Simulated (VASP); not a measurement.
# Ni3Pt with r2SCAN + rVV10: from relaxation to properties, part 4 of 15

Aim: relax Ni3Pt, then compute properties on the relaxed cell. The start is a computed cell from the Materials Project.

VASP 6.6.1, plane waves and PAW; the level of theory is named at each step.

Still holding for the runs below: The k-mesh is coarse for a metal.

So far, largest spin moment in the PAW sphere (μB): step 2 (magnetic order: ferromagnetic) 0.877.

## 4. Magnetic order: antiferromagnetic, q = (0, 0, 1/2)

This step: r2SCAN with rVV10, spin-polarised from an antiferromagnetic start; plane waves and PAW (Ni, Pt) (VASP 6.6.1).

System of this step: Ni3Pt. The structure is cubic, space group Pm-3m (No. 221). The conventional cell has a = 3.625 Å, b = 3.625 Å, c = 3.625 Å, α = 90.00°, β = 90.00°, γ = 90.00°. Nearest to Ni lie 8 Ni at 2.56 Å and 4 Pt at 2.56 Å. Pt has 12 Ni at 2.56 Å nearest. Farther neighbours are not listed.

Next, a pattern with opposite moments, which needs a doubled cell; q is given in the reciprocal vectors of the primitive cell.

INCAR

```
SYSTEM = Ni3Pt
PREC = Accurate
ENCUT = 400
EDIFF = 1E-06
NELM = 100
ISMEAR = 1
SIGMA = 0.2
LREAL = .FALSE.
ALGO = Normal
METAGGA = R2SCAN
LUSE_VDW = .TRUE.
IVDW_NL = 2
BPARAM = 11.95
CPARAM = 0.0093
LASPH = .TRUE.
NBANDS = 53
ISPIN = 2
MAGMOM = 1 -1 1 -1 1 -1 0 0
LMAXMIX = 4
LORBIT = 11
LWAVE = .FALSE.
LCHARG = .FALSE.
KPAR = 8
ISIF = 2
```

POSCAR

```
Ni3Pt
1.0
    3.6245667900      0.0000000000      0.0000000000
    0.0000000000      3.6245667900      0.0000000000
    0.0000000000      0.0000000000      7.2491335800
Ni Pt
6 2
Direct
    0.5000000000      0.0000000000      0.2500000000
    0.5000000000      0.0000000000      0.7500000000
    0.0000000000      0.5000000000      0.2500000000
    0.0000000000      0.5000000000      0.7500000000
    0.5000000000      0.5000000000      0.0000000000
    0.5000000000      0.5000000000      0.5000000000
    0.0000000000      0.0000000000      0.0000000000
    0.0000000000      0.0000000000      0.5000000000
```

KPOINTS

```
Automatic mesh
0
Gamma
6 6 3
0 0 0
```

Potentials, in the order of the species: Ni and Pt (PBE family, release 64).

Run with:

```
> mpirun -np 8 vasp_std
```

Output:

```text
[banner, memory and clock lines left out]
running    8 mpi-ranks, on    1 nodes
 distrk:  each k-point on    1 cores,    8 groups
 distr:  one band on    1 cores,    1 groups

 POSCAR found type information on POSCAR NiPt
 POSCAR found :  2 types and       8 ions
 [... a notice as in an earlier step ...]

 [... a notice as in an earlier step ...]

 [... a notice as in an earlier step ...]

 LDA part: xc-table for (None), standard interpolation
 POSCAR, INCAR and KPOINTS ok, starting setup
 FFT: planning ... GRIDC
 FFT: planning ... GRID_SOFT
 FFT: planning ... GRID
 WAVECAR not read
 entering main loop
       N       E                     dE             d eps       ncg     rms          rms(c)
Total rVV10 correction in eV:      1.9268534    91.9653268
Total rVV10 correction in eV:      1.9268534    91.9653268
Total rVV10 correction in eV:      1.9268534    91.9653268
Total rVV10 correction in eV:      1.9268534    91.9653268
Total rVV10 correction in eV:      1.9268534    91.9653268
Total rVV10 correction in eV:      1.9268534    91.9653268
Total rVV10 correction in eV:      1.9268534    91.9653268
Total rVV10 correction in eV:      1.9268534    91.9653268
DAV:   1     0.479453436994E+03    0.47945E+03   -0.30270E+04  4280   0.174E+03
DAV:   2    -0.125509283035E+03   -0.60496E+03   -0.56168E+03  4260   0.395E+02
DAV:   3    -0.191294529876E+03   -0.65785E+02   -0.57388E+02  4397   0.151E+02
DAV:   4    -0.193540746013E+03   -0.22462E+01   -0.22066E+01  4656   0.299E+01
DAV:   5    -0.193588121807E+03   -0.47376E-01   -0.47361E-01  5470   0.337E+00    0.325E+01
Total rVV10 correction in eV:      1.7592460    91.9653262
Total rVV10 correction in eV:      1.7592460    91.9653262
Total rVV10 correction in eV:      1.7592460    91.9653262
Total rVV10 correction in eV:      1.7592460    91.9653262
Total rVV10 correction in eV:      1.7592460    91.9653262
Total rVV10 correction in eV:      1.7592460    91.9653262
Total rVV10 correction in eV:      1.7592460    91.9653262
Total rVV10 correction in eV:      1.7592460    91.9653262
DAV:   6    -0.181499152769E+03    0.12089E+02   -0.88482E+01  4491   0.125E+02    0.355E+01
Total rVV10 correction in eV:      1.7960371    91.9653266
Total rVV10 correction in eV:      1.7960371    91.9653266
Total rVV10 correction in eV:      1.7960371    91.9653266
Total rVV10 correction in eV:      1.7960371    91.9653266
Total rVV10 correction in eV:      1.7960371    91.9653266
Total rVV10 correction in eV:      1.7960371    91.9653266
Total rVV10 correction in eV:      1.7960371    91.9653266
Total rVV10 correction in eV:      1.7960371    91.9653266
DAV:   7    -0.173415499259E+03    0.80837E+01   -0.31758E+01  5154   0.981E+01    0.119E+01
Total rVV10 correction in eV:      1.7931524    91.9653261
Total rVV10 correction in eV:      1.7931524    91.9653261
Total rVV10 correction in eV:      1.7931524    91.9653261
Total rVV10 correction in eV:      1.7931524    91.9653261
Total rVV10 correction in eV:      1.7931524    91.9653261
Total rVV10 correction in eV:      1.7931524    91.9653261
Total rVV10 correction in eV:      1.7931524    91.9653261
Total rVV10 correction in eV:      1.7931524    91.9653261
DAV:   8    -0.173690577304E+03   -0.27508E+00   -0.34285E+00  6185   0.317E+01    0.132E+01
Total rVV10 correction in eV:      1.7920703    91.9653262
Total rVV10 correction in eV:      1.7920703    91.9653262
Total rVV10 correction in eV:      1.7920703    91.9653262
Total rVV10 correction in eV:      1.7920703    91.9653262
Total rVV10 correction in eV:      1.7920703    91.9653262
Total rVV10 correction in eV:      1.7920703    91.9653262
Total rVV10 correction in eV:      1.7920703    91.9653262
Total rVV10 correction in eV:      1.7920703    91.9653262
DAV:   9    -0.173467617330E+03    0.22296E+00   -0.36219E+00  5395   0.383E+01    0.936E+00
Total rVV10 correction in eV:      1.7873310    91.9653262
Total rVV10 correction in eV:      1.7873310    91.9653262
Total rVV10 correction in eV:      1.7873310    91.9653262
Total rVV10 correction in eV:      1.7873310    91.9653262
Total rVV10 correction in eV:      1.7873310    91.9653262
Total rVV10 correction in eV:      1.7873310    91.9653262
Total rVV10 correction in eV:      1.7873310    91.9653262
Total rVV10 correction in eV:      1.7873310    91.9653262
DAV:  10    -0.173169706405E+03    0.29791E+00   -0.67601E-01  6140   0.169E+01    0.351E+00
Total rVV10 correction in eV:      1.7849789    91.9653262
Total rVV10 correction in eV:      1.7849789    91.9653262
Total rVV10 correction in eV:      1.7849789    91.9653262
Total rVV10 correction in eV:      1.7849789    91.9653262
Total rVV10 correction in eV:      1.7849789    91.9653262
Total rVV10 correction in eV:      1.7849789    91.9653262
Total rVV10 correction in eV:      1.7849789    91.9653262
Total rVV10 correction in eV:      1.7849789    91.9653262
DAV:  11    -0.173142015760E+03    0.27691E-01   -0.14455E-01  5068   0.482E+00    0.243E+00
Total rVV10 correction in eV:      1.7825901    91.9653262
Total rVV10 correction in eV:      1.7825901    91.9653262
Total rVV10 correction in eV:      1.7825901    91.9653262
Total rVV10 correction in eV:      1.7825901    91.9653262
Total rVV10 correction in eV:      1.7825901    91.9653262
Total rVV10 correction in eV:      1.7825901    91.9653262
Total rVV10 correction in eV:      1.7825901    91.9653262
Total rVV10 correction in eV:      1.7825901    91.9653262
DAV:  12    -0.173141142965E+03    0.87279E-03   -0.31020E-02  6524   0.237E+00    0.179E+00
Total rVV10 correction in eV:      1.7811548    91.9653262
Total rVV10 correction in eV:      1.7811548    91.9653262
Total rVV10 correction in eV:      1.7811548    91.9653262
Total rVV10 correction in eV:      1.7811548    91.9653262
Total rVV10 correction in eV:      1.7811548    91.9653262
Total rVV10 correction in eV:      1.7811548    91.9653262
Total rVV10 correction in eV:      1.7811548    91.9653262
Total rVV10 correction in eV:      1.7811548    91.9653262
DAV:  13    -0.173152130003E+03   -0.10987E-01   -0.25782E-02  6453   0.389E+00    0.119E+00
Total rVV10 correction in eV:      1.7803819    91.9653262
Total rVV10 correction in eV:      1.7803819    91.9653262
Total rVV10 correction in eV:      1.7803819    91.9653262
Total rVV10 correction in eV:      1.7803819    91.9653262
Total rVV10 correction in eV:      1.7803819    91.9653262
Total rVV10 correction in eV:      1.7803819    91.9653262
Total rVV10 correction in eV:      1.7803819    91.9653262
Total rVV10 correction in eV:      1.7803819    91.9653262
DAV:  14    -0.173153502577E+03   -0.13726E-02   -0.21528E-02  7153   0.272E+00    0.618E-01
Total rVV10 correction in eV:      1.7803355    91.9653262
[...]
Total rVV10 correction in eV:      1.7798104    91.9653262
Total rVV10 correction in eV:      1.7798104    91.9653262
Total rVV10 correction in eV:      1.7798104    91.9653262
Total rVV10 correction in eV:      1.7798104    91.9653262
Total rVV10 correction in eV:      1.7798104    91.9653262
Total rVV10 correction in eV:      1.7798104    91.9653262
DAV:  28    -0.173157208948E+03    0.51091E-05   -0.18973E-05  5057   0.804E-02    0.109E-02
Total rVV10 correction in eV:      1.7798133    91.9653262
Total rVV10 correction in eV:      1.7798133    91.9653262
Total rVV10 correction in eV:      1.7798133    91.9653262
Total rVV10 correction in eV:      1.7798133    91.9653262
Total rVV10 correction in eV:      1.7798133    91.9653262
Total rVV10 correction in eV:      1.7798133    91.9653262
Total rVV10 correction in eV:      1.7798133    91.9653262
Total rVV10 correction in eV:      1.7798133    91.9653262
DAV:  29    -0.173157192246E+03    0.16701E-04   -0.87911E-05  6113   0.163E-01    0.155E-02
Total rVV10 correction in eV:      1.7798136    91.9653262
Total rVV10 correction in eV:      1.7798136    91.9653262
Total rVV10 correction in eV:      1.7798136    91.9653262
Total rVV10 correction in eV:      1.7798136    91.9653262
Total rVV10 correction in eV:      1.7798136    91.9653262
Total rVV10 correction in eV:      1.7798136    91.9653262
Total rVV10 correction in eV:      1.7798136    91.9653262
Total rVV10 correction in eV:      1.7798136    91.9653262
DAV:  30    -0.173157181829E+03    0.10417E-04   -0.85627E-05  6891   0.133E-01    0.163E-02
Total rVV10 correction in eV:      1.7798140    91.9653262
Total rVV10 correction in eV:      1.7798140    91.9653262
Total rVV10 correction in eV:      1.7798140    91.9653262
Total rVV10 correction in eV:      1.7798140    91.9653262
Total rVV10 correction in eV:      1.7798140    91.9653262
Total rVV10 correction in eV:      1.7798140    91.9653262
Total rVV10 correction in eV:      1.7798140    91.9653262
Total rVV10 correction in eV:      1.7798140    91.9653262
DAV:  31    -0.173157177374E+03    0.44555E-05   -0.24931E-05  6484   0.699E-02    0.156E-02
Total rVV10 correction in eV:      1.7798140    91.9653262
Total rVV10 correction in eV:      1.7798140    91.9653262
Total rVV10 correction in eV:      1.7798140    91.9653262
Total rVV10 correction in eV:      1.7798140    91.9653262
Total rVV10 correction in eV:      1.7798140    91.9653262
Total rVV10 correction in eV:      1.7798140    91.9653262
Total rVV10 correction in eV:      1.7798140    91.9653262
Total rVV10 correction in eV:      1.7798140    91.9653262
DAV:  32    -0.173157174367E+03    0.30070E-05   -0.55707E-06  3603   0.379E-02    0.157E-02
Total rVV10 correction in eV:      1.7798145    91.9653262
Total rVV10 correction in eV:      1.7798145    91.9653262
Total rVV10 correction in eV:      1.7798145    91.9653262
Total rVV10 correction in eV:      1.7798145    91.9653262
Total rVV10 correction in eV:      1.7798145    91.9653262
Total rVV10 correction in eV:      1.7798145    91.9653262
Total rVV10 correction in eV:      1.7798145    91.9653262
Total rVV10 correction in eV:      1.7798145    91.9653262
DAV:  33    -0.173157170683E+03    0.36832E-05   -0.43490E-06  3168   0.338E-02    0.164E-02
Total rVV10 correction in eV:      1.7798152    91.9653262
Total rVV10 correction in eV:      1.7798152    91.9653262
Total rVV10 correction in eV:      1.7798152    91.9653262
Total rVV10 correction in eV:      1.7798152    91.9653262
Total rVV10 correction in eV:      1.7798152    91.9653262
Total rVV10 correction in eV:      1.7798152    91.9653262
Total rVV10 correction in eV:      1.7798152    91.9653262
Total rVV10 correction in eV:      1.7798152    91.9653262
DAV:  34    -0.173157163108E+03    0.75757E-05   -0.15374E-05  5563   0.628E-02    0.185E-02
Total rVV10 correction in eV:      1.7798152    91.9653262
Total rVV10 correction in eV:      1.7798152    91.9653262
Total rVV10 correction in eV:      1.7798152    91.9653262
Total rVV10 correction in eV:      1.7798152    91.9653262
Total rVV10 correction in eV:      1.7798152    91.9653262
Total rVV10 correction in eV:      1.7798152    91.9653262
Total rVV10 correction in eV:      1.7798152    91.9653262
Total rVV10 correction in eV:      1.7798152    91.9653262
DAV:  35    -0.173157161800E+03    0.13077E-05   -0.42893E-06  4324   0.162E-02    0.170E-02
Total rVV10 correction in eV:      1.7798153    91.9653262
Total rVV10 correction in eV:      1.7798153    91.9653262
Total rVV10 correction in eV:      1.7798153    91.9653262
Total rVV10 correction in eV:      1.7798153    91.9653262
Total rVV10 correction in eV:      1.7798153    91.9653262
Total rVV10 correction in eV:      1.7798153    91.9653262
Total rVV10 correction in eV:      1.7798153    91.9653262
Total rVV10 correction in eV:      1.7798153    91.9653262
DAV:  36    -0.173157159841E+03    0.19587E-05   -0.76680E-07  2175   0.153E-02    0.176E-02
Total rVV10 correction in eV:      1.7798157    91.9653262
Total rVV10 correction in eV:      1.7798157    91.9653262
Total rVV10 correction in eV:      1.7798157    91.9653262
Total rVV10 correction in eV:      1.7798157    91.9653262
Total rVV10 correction in eV:      1.7798157    91.9653262
Total rVV10 correction in eV:      1.7798157    91.9653262
Total rVV10 correction in eV:      1.7798157    91.9653262
Total rVV10 correction in eV:      1.7798157    91.9653262
DAV:  37    -0.173157156205E+03    0.36360E-05   -0.24163E-06  2337   0.276E-02    0.187E-02
Total rVV10 correction in eV:      1.7798161    91.9653262
Total rVV10 correction in eV:      1.7798161    91.9653262
Total rVV10 correction in eV:      1.7798161    91.9653262
Total rVV10 correction in eV:      1.7798161    91.9653262
Total rVV10 correction in eV:      1.7798161    91.9653262
Total rVV10 correction in eV:      1.7798161    91.9653262
Total rVV10 correction in eV:      1.7798161    91.9653262
Total rVV10 correction in eV:      1.7798161    91.9653262
DAV:  38    -0.173157150421E+03    0.57847E-05   -0.75832E-06  4403   0.430E-02    0.198E-02
Total rVV10 correction in eV:      1.7798157    91.9653262
Total rVV10 correction in eV:      1.7798157    91.9653262
Total rVV10 correction in eV:      1.7798157    91.9653262
Total rVV10 correction in eV:      1.7798157    91.9653262
Total rVV10 correction in eV:      1.7798157    91.9653262
Total rVV10 correction in eV:      1.7798157    91.9653262
Total rVV10 correction in eV:      1.7798157    91.9653262
Total rVV10 correction in eV:      1.7798157    91.9653262
DAV:  39    -0.173157152069E+03   -0.16485E-05   -0.19514E-06  2465   0.210E-02    0.187E-02
Total rVV10 correction in eV:      1.7798158    91.9653262
Total rVV10 correction in eV:      1.7798158    91.9653262
Total rVV10 correction in eV:      1.7798158    91.9653262
Total rVV10 correction in eV:      1.7798158    91.9653262
Total rVV10 correction in eV:      1.7798158    91.9653262
Total rVV10 correction in eV:      1.7798158    91.9653262
Total rVV10 correction in eV:      1.7798158    91.9653262
Total rVV10 correction in eV:      1.7798158    91.9653262
DAV:  40    -0.173157152197E+03   -0.12810E-06   -0.48764E-07  2165   0.431E-03
Total rVV10 correction in eV:      1.7798232    91.9653262
Total rVV10 correction in eV:      1.7798232    91.9653262
Total rVV10 correction in eV:      1.7798232    91.9653262
Total rVV10 correction in eV:      1.7798232    91.9653262
Total rVV10 correction in eV:      1.7798232    91.9653262
Total rVV10 correction in eV:      1.7798232    91.9653262
Total rVV10 correction in eV:      1.7798232    91.9653262
Total rVV10 correction in eV:      1.7798232    91.9653262
Total rVV10 correction in eV:      1.7798156    91.9653262
Total rVV10 correction in eV:      1.7798156    91.9653262
Total rVV10 correction in eV:      1.7798156    91.9653262
Total rVV10 correction in eV:      1.7798156    91.9653262
Total rVV10 correction in eV:      1.7798156    91.9653262
Total rVV10 correction in eV:      1.7798156    91.9653262
Total rVV10 correction in eV:      1.7798156    91.9653262
Total rVV10 correction in eV:      1.7798156    91.9653262
   1 F= -.17315715E+03 E0= -.17315881E+03  d E =0.497202E-02  mag=     0.0000
```

Run time: 8.9 min. Hardware: 8 MPI ranks of AMD EPYC 7R43, shared host; peak memory 3.1 GiB; 71 min of CPU time.

(Continued in part 5 of 15.)

[Lines on the potential files, build, host, timing and source positions are cut from VASP's logs without a mark.]

[Logs are printed without paths, hosts, clocks, repeated set-up lines and the standing remarks that a program may print on its own settings, such as how far it seeks lower states.]

[Hosts, paths, dates, database ids (printed as entryN), source tags and the programs' standing remarks are cut or masked in the printed files.]

[A measured line is paired with the nearest computed mode of its activity, which favours agreement.]

[In band tables of VASP the shares of atoms and orbitals are scaled to a sum of 1 inside the atoms' spheres.]
